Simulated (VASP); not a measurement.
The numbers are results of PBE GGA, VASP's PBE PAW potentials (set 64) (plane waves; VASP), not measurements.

A VASP calculation is set up with these files.

File KPOINTS:
```
kpoints
0
G
  3 3 1
```

### INCAR
```
# general
SYSTEM   =  Al in layer 6 of a Ge(100) film
PREC     =  Normal
ENCUT    =  450
LREAL    =  Auto
LASPH    =  .True.
SYMPREC  =  1E-4

# electronic loop
EDIFF    =  1E-6
NELM     =  100
NELMIN   =  4
ALGO     =  Normal
LMAXMIX  =  4

# smearing
ISMEAR   =  0
SIGMA    =  0.05

# functional
GGA      =  PE

# spin
ISPIN    =  2
MAGMOM   =  60*0.0167
NUPDOWN  =  1

# output
LWAVE    =  .False.
LCHARG   =  .False.
LORBIT   =  11
LVHAR    =  .True.

# other
LDIPOL   =  .True.
IDIPOL   =  3
DIPOL    =  0.5 0.5 0.5
```

File POSCAR:
```
Al in layer 6 of a Ge(100) film
1
    8.1458700000     0.0000000000     0.0000000000
    0.0000000000     8.1458700000     0.0000000000
    0.0000000000     0.0000000000    31.3220000000
Ge Al H
43 1 16
Direct
  0.9998777841   0.9999852995   0.2703740727
  0.2500133875   0.0000018984   0.3157181608
  0.2499402707   0.2504643782   0.3619792079
  0.9981660056   0.2478120935   0.4080458473
  0.0036979247   0.0000931572   0.4543988126
  0.2501097302   0.2490860922   0.5461613509
  0.0015400321   0.2519098806   0.5921305671
  0.9997719684   0.9999358772   0.6380955744
  0.2500238137   0.9999977658   0.6843232963
  0.2499986466   0.2500742212   0.7295262484
  0.9997071927   0.4999985939   0.2702846822
  0.2500434641   0.4999907602   0.3155706372
  0.2499729035   0.7494813552   0.3619831156
  0.9982714599   0.7522248766   0.4080639071
  0.0006575913   0.4999542634   0.4537689156
  0.2499529920   0.5004883578   0.5010572278
  0.2500781613   0.7524182906   0.5458638500
  0.0018163449   0.7481715540   0.5920691641
  0.9984734354   0.5000247988   0.6386210103
  0.2500380265   0.4999749078   0.6842721157
  0.2499985560   0.7499022828   0.7295235152
  0.5001234974   0.9999859156   0.2703701087
  0.7499814811   0.0000133490   0.3157755031
  0.7500494018   0.2516743900   0.3614508715
  0.5019100863   0.2482004672   0.4079360804
  0.4981981963   0.0000914280   0.4540841569
  0.7505427295   0.0000114022   0.4987913056
  0.7499642393   0.2487683485   0.5461286541
  0.4984877936   0.2519970650   0.5921524018
  0.5002651413   0.9999373009   0.6380861996
  0.7500074092   0.0000212604   0.6844713092
  0.7499782904   0.2503293327   0.7296390828
  0.5002805226   0.4999983378   0.2702712489
  0.7500303414   0.5000136921   0.3153223867
  0.7500509426   0.7483127106   0.3614642337
  0.5018531295   0.7517899808   0.4079758614
  0.4992046296   0.4999402435   0.4538100189
  0.7500167828   0.5000309922   0.5000384232
  0.7499645174   0.7512222503   0.5461547801
  0.4981727645   0.7481066256   0.5920779602
  0.5014984558   0.5000263578   0.6386584646
  0.7500333982   0.5000200503   0.6847384964
  0.7500212789   0.7496144997   0.7296472569
  0.2508184761   0.0004817437   0.5002715187
  0.0000322831   0.1498277423   0.2398179795
  0.0000307518   0.8501502734   0.2398163640
  0.3994959206   0.2499505781   0.7601848035
  0.1005048917   0.2499531491   0.7601873284
  0.0002416009   0.6497162744   0.2397683795
  0.0002352650   0.3502757976   0.2397721461
  0.3994937220   0.7500313573   0.7601835055
  0.1005068194   0.7500285532   0.7601860866
  0.4999747034   0.1498311025   0.2398162088
  0.4999761216   0.8501469302   0.2398146809
  0.8995042361   0.2497293251   0.7602670712
  0.6005200003   0.2497411208   0.7602606402
  0.4997662001   0.6497296755   0.2397640108
  0.4997727524   0.3502621791   0.2397676739
  0.8994951453   0.7502572096   0.7602645272
  0.6005293898   0.7502452832   0.7602579909
```

POTCAR, in this order: Ge Al H (PBE.64 set). Program: vasp_std. Read from the step before: WAVECAR.

What VASP printed:

OUTCAR:
```
 ion  position               nearest neighbor table
   1  1.000  1.000  0.270-  46 1.55  45 1.55  23 2.48   2 2.48
   2  0.250  0.000  0.316-  22 2.48   1 2.48   3 2.50  13 2.50
   3  0.250  0.250  0.362-  12 2.50   2 2.50  25 2.51   4 2.51
   4  0.998  0.248  0.408-   5 2.49  24 2.49  15 2.50   3 2.51
   5  0.004  0.000  0.454-  44 2.47   4 2.49  14 2.49  27 2.49
   6  0.250  0.249  0.546-  44 2.48  29 2.48   7 2.48  16 2.49
   7  0.002  0.252  0.592-   6 2.48  19 2.49  28 2.51   8 2.51
   8  1.000  1.000  0.638-  31 2.50   9 2.50  18 2.51   7 2.51
   9  0.250  1.000  0.684-  10 2.48  21 2.48   8 2.50  30 2.50
  10  0.250  0.250  0.730-  47 1.55  48 1.55  20 2.48   9 2.48
  11  1.000  0.500  0.270-  50 1.55  49 1.55  34 2.48  12 2.48
  12  0.250  0.500  0.316-  33 2.48  11 2.48  13 2.50   3 2.50
  13  0.250  0.749  0.362-  12 2.50   2 2.50  36 2.51  14 2.51
  14  0.998  0.752  0.408-   5 2.49  35 2.49  15 2.50  13 2.51
  15  0.001  0.500  0.454-  38 2.50   4 2.50  14 2.50  16 2.51
  16  0.250  0.500  0.501-  17 2.49   6 2.49  37 2.51  15 2.51
  17  0.250  0.752  0.546-  44 2.47  40 2.49  16 2.49  18 2.49
  18  0.002  0.748  0.592-  17 2.49  19 2.49  39 2.51   8 2.51
  19  0.998  0.500  0.639-  42 2.49   7 2.49  18 2.49  20 2.50
  20  0.250  0.500  0.684-  10 2.48  21 2.48  41 2.50  19 2.50
  21  0.250  0.750  0.730-  51 1.55  52 1.55  20 2.48   9 2.48
  22  0.500  1.000  0.270-  54 1.55  53 1.55  23 2.48   2 2.48
  23  0.750  0.000  0.316-  22 2.48   1 2.48  24 2.50  35 2.50
  24  0.750  0.252  0.361-  34 2.49  25 2.49   4 2.49  23 2.50
  25  0.502  0.248  0.408-  26 2.48  24 2.49  37 2.50   3 2.51
  26  0.498  0.000  0.454-  44 2.48  25 2.48  36 2.49  27 2.49
  27  0.751  0.000  0.499-   5 2.49  26 2.49  28 2.51  39 2.51
  28  0.750  0.249  0.546-  38 2.50  29 2.51   7 2.51  27 2.51
  29  0.498  0.252  0.592-   6 2.48  41 2.49  28 2.51  30 2.51
  30  0.500  1.000  0.638-  31 2.50   9 2.50  40 2.51  29 2.51
  31  0.750  0.000  0.684-  32 2.48  43 2.48   8 2.50  30 2.50
  32  0.750  0.250  0.730-  56 1.55  55 1.55  42 2.47  31 2.48
  33  0.500  0.500  0.270-  58 1.55  57 1.55  34 2.48  12 2.48
  34  0.750  0.500  0.315-  11 2.48  33 2.48  35 2.49  24 2.49
  35  0.750  0.748  0.361-  34 2.49  36 2.49  14 2.49  23 2.50
  36  0.502  0.752  0.408-  26 2.49  35 2.49  37 2.50  13 2.51
  37  0.499  0.500  0.454-  25 2.50  36 2.50  38 2.50  16 2.51
  38  0.750  0.500  0.500-  15 2.50  37 2.50  39 2.50  28 2.50
  39  0.750  0.751  0.546-  38 2.50  40 2.51  18 2.51  27 2.51
  40  0.498  0.748  0.592-  17 2.49  41 2.49  39 2.51  30 2.51
  41  0.501  0.500  0.639-  42 2.49  29 2.49  40 2.49  20 2.50
  42  0.750  0.500  0.685-  43 2.47  32 2.47  41 2.49  19 2.49
  43  0.750  0.750  0.730-  60 1.55  59 1.55  42 2.47  31 2.48
  44  0.251  0.000  0.500-   5 2.47  17 2.47  26 2.48   6 2.48
  45  0.000  0.150  0.240-   1 1.55
  46  0.000  0.850  0.240-   1 1.55
  47  0.399  0.250  0.760-  10 1.55
  48  0.101  0.250  0.760-  10 1.55
  49  0.000  0.650  0.240-  11 1.55
  50  0.000  0.350  0.240-  11 1.55
  51  0.399  0.750  0.760-  21 1.55
  52  0.101  0.750  0.760-  21 1.55
  53  0.500  0.150  0.240-  22 1.55
  54  0.500  0.850  0.240-  22 1.55
  55  0.900  0.250  0.760-  32 1.55
  56  0.601  0.250  0.760-  32 1.55
  57  0.500  0.650  0.240-  33 1.55
  58  0.500  0.350  0.240-  33 1.55
  59  0.899  0.750  0.760-  43 1.55
  60  0.601  0.750  0.760-  43 1.55
  LATTYP: Found a simple tetragonal cell.
 ALAT       =     8.1458700000
 C/A-ratio  =     3.8451387022
 Subroutine PRICEL returns:
 Original cell was already a primitive cell.
 Subroutine GETGRP returns: Found  1 space group operations
The static configuration has the point symmetry C_1 .
The dynamic configuration has the point symmetry C_1 .
The overall configuration has the point symmetry C_1 .
 Subroutine INISYM returns: Found  1 space group operations
 Subroutine IBZKPT returns following result:
 Found      5 irreducible k-points:

 Following reciprocal coordinates:
...
```

### OSZICAR
```
       N       E                     dE             d eps       ncg     rms          rms(c)
DAV:   1    -0.245284927473E+03   -0.24528E+03   -0.80345E-05  3416   0.370E-02    0.712E-03
DAV:   2    -0.245284936745E+03   -0.92728E-05   -0.31110E-04  3360   0.758E-02    0.102E-02
DAV:   3    -0.245284910370E+03    0.26376E-04   -0.91701E-05  2888   0.417E-02    0.156E-03
DAV:   4    -0.245284910845E+03   -0.47532E-06   -0.77404E-06  3048   0.591E-03
   1 F= -.24528491E+03 E0= -.24528094E+03  d E =-.794867E-02  mag=     1.0000
```

### OUTCAR
```
------------------------ aborting loop because EDIFF is reached ----------------------------------------
  FORCE on cell =-STRESS in cart. coord.  units (eV):
  Direction    XX          YY          ZZ          XY          YZ          ZX
  --------------------------------------------------------------------------------------
  Total        9.6867599      9.4834956      0.1156831     -0.0089817      0.0288315      0.0072746
  in kB        7.4673187      7.3106265      0.0891776     -0.0069238      0.0222256      0.0056079
  external PRESSURE =       4.9557076 kB  Pullay stress =       0.0000000 kB
  volume of cell :     2078.38
      direct lattice vectors                 reciprocal lattice vectors
     8.145870000  0.000000000  0.000000000     0.122761596  0.000000000  0.000000000
     0.000000000  8.145870000  0.000000000     0.000000000  0.122761596  0.000000000
     0.000000000  0.000000000 31.322000000     0.000000000  0.000000000  0.031926441
 POSITION                                       TOTAL-FORCE (eV/Angst)
 -----------------------------------------------------------------------------------
      8.14487      8.14575      8.46866         0.004635     -0.000285      0.041386
      2.03658      0.00002      9.88892        -0.000152     -0.002954      0.023647
      2.03598      2.04025     11.33791        -0.000698     -0.006687     -0.010571
      8.13093      2.01865     12.78081         0.005666      0.046286     -0.049351
      0.03012      0.00076     14.23268        -0.044532      0.001546     -0.060737
      2.03736      2.02902     17.10687        -0.002994     -0.056194     -0.009241
      0.01254      2.05203     18.54671        -0.026576     -0.017406      0.041901
      8.14401      8.14535     19.98643         0.005550     -0.000970      0.026302
      2.03666      8.14585     21.43437         0.000456     -0.000680     -0.006121
      2.03646      2.03707     22.85022        -0.000076     -0.005484     -0.033928
      8.14348      4.07292      8.46586         0.026970      0.000134      0.009468
      2.03682      4.07286      9.88430        -0.003610     -0.001614      0.016087
      2.03625      6.10518     11.33804         0.001356      0.007841     -0.009697
      8.13179      6.12753     12.78138         0.002315     -0.047446     -0.050708
      0.00536      4.07256     14.21295         0.001997      0.001982      0.015210
      2.03608      4.07691     15.69411        -0.004622     -0.015234      0.001813
      2.03710      6.12910     17.09755        -0.003191      0.005938      0.019762
      0.01480      6.09451     18.54479        -0.017560      0.020102      0.035487
      8.13343      4.07314     20.00289         0.016503      0.001100      0.022853
      2.03678      4.07273     21.43277        -0.006234     -0.001095      0.034921
      2.03646      6.10861     22.85014         0.000026      0.004059     -0.034678
      4.07394      8.14576      8.46853        -0.005094     -0.000032      0.040610
      6.10925      0.00011      9.89072        -0.000560     -0.002844     -0.017010
      6.10980      2.05011     11.32136         0.004457      0.002307     -0.065913
      4.08849      2.02181     12.77737        -0.009261      0.035865     -0.041436
      4.05826      0.00074     14.22282         0.008360      0.001961     -0.042373
      6.11382      0.00009     15.62314        -0.017908     -0.001448      0.015485
      6.10911      2.02643     17.10584         0.001410     -0.023823      0.001876
      4.06062      2.05274     18.54740         0.029757     -0.015060      0.048329
      4.07509      8.14536     19.98614        -0.004918     -0.001681      0.025908
      6.10946      0.00017     21.43901        -0.000270     -0.005770     -0.019758
      6.10923      2.03915     22.85376         0.012439     -0.035253     -0.000635
      4.07522      4.07292      8.46544        -0.023622     -0.000034      0.011945
      6.10965      4.07305      9.87653         0.004035      0.000603     -0.083267
      6.10982      6.09566     11.32178         0.008000      0.004698     -0.059230
      4.08803      6.12398     12.77862        -0.006683     -0.034833     -0.037841
      4.06646      4.07245     14.21424        -0.000476      0.006784      0.009951
      6.10954      4.07319     15.66220         0.000317      0.002632      0.013826
      6.10911      6.11936     17.10666         0.000821      0.024829      0.004796
      4.05805      6.09398     18.54507         0.020567      0.019640      0.038041
      4.08514      4.07315     20.00406        -0.006336      0.007688      0.015015
      6.10967      4.07310     21.44738         0.000672      0.003703      0.066268
      6.10958      6.10626     22.85401         0.000805      0.040850     -0.013471
      2.04313      0.00392     15.66950         0.039303      0.042067      0.023211
      0.00026      1.22048      7.51158        -0.002798      0.022816      0.025906
      0.00025      6.92521      7.51153        -0.002974     -0.023491      0.026100
      3.25424      2.03606     23.81051         0.031277      0.002094     -0.017752
      0.81870      2.03609     23.81059        -0.031943      0.002229     -0.018371
      0.00197      5.29250      7.51003         0.002488      0.040136      0.008490
      0.00192      2.85330      7.51014         0.002535     -0.041362      0.008169
      3.25422      6.10966     23.81047         0.031361     -0.002890     -0.018055
      0.81872      6.10964     23.81055        -0.031521     -0.003026     -0.018715
      4.07273      1.22050      7.51152         0.001919      0.022828      0.025289
      4.07274      6.92519      7.51148         0.002077     -0.023478      0.025546
      7.32724      2.03426     23.81309         0.033520     -0.002651     -0.009109
      4.89176      2.03436     23.81288        -0.040917     -0.002502     -0.004326
      4.07103      5.29261      7.50989        -0.002500      0.040959      0.008066
      4.07108      2.85319      7.51000        -0.002483     -0.042154      0.007727
      7.32717      6.11150     23.81301         0.039477      0.002457     -0.003557
      4.89183      6.11140     23.81280        -0.040563      0.002247     -0.003544
 -----------------------------------------------------------------------------------
    total drift:                                0.020450      0.017170     -0.425990
  FREE ENERGIE OF THE ION-ELECTRON SYSTEM (eV)
  ---------------------------------------------------
  free  energy   TOTEN  =      -245.2849108450 eV

  energy  without entropy=     -245.2769621752  energy(sigma->0) =     -245.28093651

 total charge

# of ion       s       p       d       tot
------------------------------------------
    1        1.103   1.362   0.080   2.545
    2        1.122   1.228   0.052   2.403
    3        1.131   1.201   0.053   2.385
    4        1.133   1.202   0.054   2.390
    5        1.138   1.244   0.049   2.431
    6        1.137   1.244   0.049   2.430
    7        1.133   1.203   0.054   2.390
    8        1.130   1.202   0.053   2.385
    9        1.122   1.231   0.052   2.405
   10        1.102   1.363   0.081   2.546
   11        1.103   1.365   0.081   2.549
   12        1.122   1.229   0.052   2.404
   13        1.131   1.201   0.053   2.385
   14        1.133   1.202   0.054   2.389
   15        1.135   1.194   0.052   2.382
   16        1.136   1.194   0.054   2.384
   17        1.138   1.244   0.049   2.431
   18        1.133   1.202   0.054   2.389
   19        1.130   1.212   0.055   2.397
   20        1.122   1.231   0.053   2.406
   21        1.102   1.363   0.081   2.546
   22        1.103   1.362   0.080   2.545
   23        1.122   1.229   0.052   2.403
   24        1.130   1.212   0.055   2.397
...
```
(Selected blocks of OUTCAR.)

This is a static run at fixed positions. Its electronic loop converged, but forces of up to 0.083 eV/Å remain, so the geometry is not fully relaxed.

The cell is a thin slab with vacuum, built from Ge (diamond).
